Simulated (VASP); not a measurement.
All values below come from PBE GGA, VASP's PBE PAW potentials (set 64) (plane waves; VASP).

The input files of a VASP run:

**POSCAR**
```
ZnGeP2
1
   -2.7027360000     2.7027360000     5.3282850000
    2.7027360000    -2.7027360000     5.3282850000
    2.7027360000     2.7027360000    -5.3282850000
Zn Ge P
2 2 4
Direct
  0.7500000000   0.2500000000   0.5000000000
  0.0000000000   0.0000000000   0.0000000000
  0.2500000000   0.7500000000   0.5000000000
  0.5000000000   0.5000000000   0.0000000000
  0.1295600000   0.6250000000   0.0045600000
  0.3750000000   0.3795600000   0.5045600000
  0.6204400000   0.1250000000   0.9954400000
  0.8750000000   0.8704400000   0.4954400000
```

### INCAR
```
SYSTEM  =  ZnGeP2
PREC  =  Accurate; ENCUT  =  300; LREAL  =  .FALSE.
LASPH  =  .TRUE.
EDIFF  =  1E-6; NELM  =  100; ALGO  =  Normal
LMAXMIX  =  4
ISMEAR  =  -1; SIGMA  =  0.02
GGA  =  PE
ISIF  =  2
LWAVE  =  .FALSE.; LCHARG  =  .FALSE.
```

File KPOINTS:
```
K-points
0
gamma
  6 6 6
0 0 0
```

POTCAR, in this order: Zn Ge_d P (PBE.64 set). Program: vasp_std.

The resulting files:

### OSZICAR
```
       N       E                     dE             d eps       ncg     rms          rms(c)
DAV:   1     0.547281109304E+03    0.54728E+03   -0.24873E+04  3067   0.227E+03
DAV:   2     0.563273346429E+02   -0.49095E+03   -0.47817E+03  2588   0.624E+02
DAV:   3    -0.311542080397E+02   -0.87482E+02   -0.86058E+02  2906   0.167E+02
DAV:   4    -0.355632251915E+02   -0.44090E+01   -0.43964E+01  3125   0.438E+01
DAV:   5    -0.356523145471E+02   -0.89089E-01   -0.89021E-01  3096   0.634E+00    0.113E+01
DAV:   6    -0.344772931960E+02    0.11750E+01   -0.33247E+00  3402   0.349E+01    0.776E+00
DAV:   7    -0.344510432521E+02    0.26250E-01   -0.26483E+00  2981   0.808E+00    0.344E+00
DAV:   8    -0.344394216559E+02    0.11622E-01   -0.85695E-02  3117   0.194E+00    0.150E+00
DAV:   9    -0.344368480923E+02    0.25736E-02   -0.31533E-02  3341   0.125E+00    0.194E-01
DAV:  10    -0.344369416439E+02   -0.93552E-04   -0.30910E-03  3087   0.650E-01    0.111E-01
DAV:  11    -0.344371973673E+02   -0.25572E-03   -0.64885E-04  3037   0.216E-01    0.610E-02
DAV:  12    -0.344372623702E+02   -0.65003E-04   -0.12507E-04  2968   0.129E-01    0.127E-02
DAV:  13    -0.344372737689E+02   -0.11399E-04   -0.31181E-05  2775   0.324E-02    0.597E-03
DAV:  14    -0.344372749299E+02   -0.11610E-05   -0.17481E-06  2128   0.109E-02    0.202E-03
DAV:  15    -0.344372753325E+02   -0.40258E-06   -0.96343E-07  1660   0.507E-03
   1 F= -.34437275E+02 E0= -.34437275E+02  d E =-.574825E-12
```

### OUTCAR
```
------------------------ aborting loop because EDIFF is reached ----------------------------------------
  FORCE on cell =-STRESS in cart. coord.  units (eV):
  Direction    XX          YY          ZZ          XY          YZ          ZX
  --------------------------------------------------------------------------------------
  Total        3.8094827      3.8094827      3.7112449      0.0000000     -0.0000000      0.0000000
  in kB       39.2032339     39.2032339     38.1922734      0.0000000     -0.0000000      0.0000000
  external PRESSURE =      38.8662471 kB  Pullay stress =       0.0000000 kB
  volume of cell :      155.69
      direct lattice vectors                 reciprocal lattice vectors
    -2.702736000  2.702736000  5.328285000     0.000000000  0.184997721  0.093838824
     2.702736000 -2.702736000  5.328285000     0.184997721  0.000000000  0.093838824
     2.702736000  2.702736000 -5.328285000     0.184997721  0.184997721  0.000000000
  FREE ENERGIE OF THE ION-ELECTRON SYSTEM (eV)
  ---------------------------------------------------
  free  energy   TOTEN  =       -34.4372753325 eV

  energy  without entropy=      -34.4372753325  energy(sigma->0) =      -34.43727533
```
(Selected blocks of OUTCAR.)

At this cut-off the stress carries a Pulay error, which pulls relaxed volumes low.

The structure comes from a computed database's ZnGeP2 entry; how it stands against other phases isn't given here. The cell was not relaxed at this level. The run is one of a series of settings (KPOINTS 6×6×6 Γ-centred mesh against the base run), some of them coarse on purpose.
